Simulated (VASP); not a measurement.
VASP runs on Ba (bcc) share one base input (PBE GGA, plane waves, VASP's PBE PAW potentials (set 64)) and change the settings named in each case.

KPOINTS:
```
Automatic mesh
0
G
 9 9 9
```

### INCAR
```
ALGO  =  Normal
EDIFF  =  1E-7
ENCUT  =  550
GGA  =  PE
ISIF  =  2
ISMEAR  =  1
LASPH  =  T
LCHARG  =  F
LMAXMIX  =  4
LREAL  =  F
LWAVE  =  F
NELM  =  100
PREC  =  Accurate
SIGMA  =  0.1
SYSTEM  =  Ba
```

### POSCAR
```
Ba
1
   -2.5100000000     2.5100000000     2.5100000000
    2.5100000000    -2.5100000000     2.5100000000
    2.5100000000     2.5100000000    -2.5100000000
Ba
1
Direct
  0.0000000000   0.0000000000   0.0000000000
```

POTCAR, in this order: Ba_sv (PBE.64 set). Program: vasp_std.

| change | electronic steps |
|---|---|
| base run | 11 |
| NBANDS = 6, NEDOS = 601 | 11 |
| NBANDS = 7, NEDOS = 601 | 11 |
| NBANDS = 9, NEDOS = 601 | 11 |
| NBANDS = 13, NEDOS = 601 | 11 |
| NBANDS = 21, NEDOS = 601 | 13 |
| NBANDS = 37, NEDOS = 601 | 13 |
| NBANDS = 69, NEDOS = 601 | 12 |
| NBANDS = 133, NEDOS = 601 | 12 |

The compound is Ba in the bcc structure. The cell was not relaxed at this level.
